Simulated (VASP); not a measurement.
# MgCl₂: self-consistent run

MgCl₂, molecule in box, 3 atoms in the cell. PBE; PAW potentials Cl, Mg (PBE set).

The cell is changed on purpose: last atom moved by 0.04 Å along z.

What the run is for: forces.

## Input

INCAR:
```
SYSTEM = MgCl2
GGA = PE
ISMEAR = 0
SIGMA = 0.03
LWAVE = .FALSE.
LCHARG = .FALSE.
ISIF = 0
PREC = Accurate
LASPH = .TRUE.
LREAL = .FALSE.
ALGO = Normal
EDIFF = 1E-8
NELM = 120
GGA_COMPAT = .FALSE.
ENCUT = 590
EFERMI = MIDGAP
NELMDL = -8
NBANDS = 30
ADDGRID = .FALSE.
```

KPOINTS:
```
k-points
0
Gamma
  1 1 1
```

POSCAR:
```
MgCl2
1.0
   10.0000000000      0.0000000000      0.0000000000
    0.0000000000     14.0000000000      0.0000000000
    0.0000000000      0.0000000000     10.0000000000
Cl Mg
2 1
Direct
    0.5480150000      0.6489714300      0.5507400000
    0.4545850000      0.3540285700      0.4560600000
    0.5010850000      0.5015428600      0.5073500000
```

Commands:
```
cat potpaw_PBE.64/Cl/POTCAR potpaw_PBE.64/Mg/POTCAR > POTCAR
mpirun -np 1 vasp_gam > vasp.out
```

## Result

- Gap on the mesh (eV): 5.079
- Fermi level (eV): -4.720

Levels at the zone centre (eV from the valence top there):

| 1 | 2 | 3 |
|---|---|---|
| -0.000 | 0.000 | 5.079 |

The largest force is 0.238 eV/A.

VASP 6.6.1 took 205 s on 1 core (Intel Xeon Platinum 8488C (Sapphire Rapids)), a shared host.
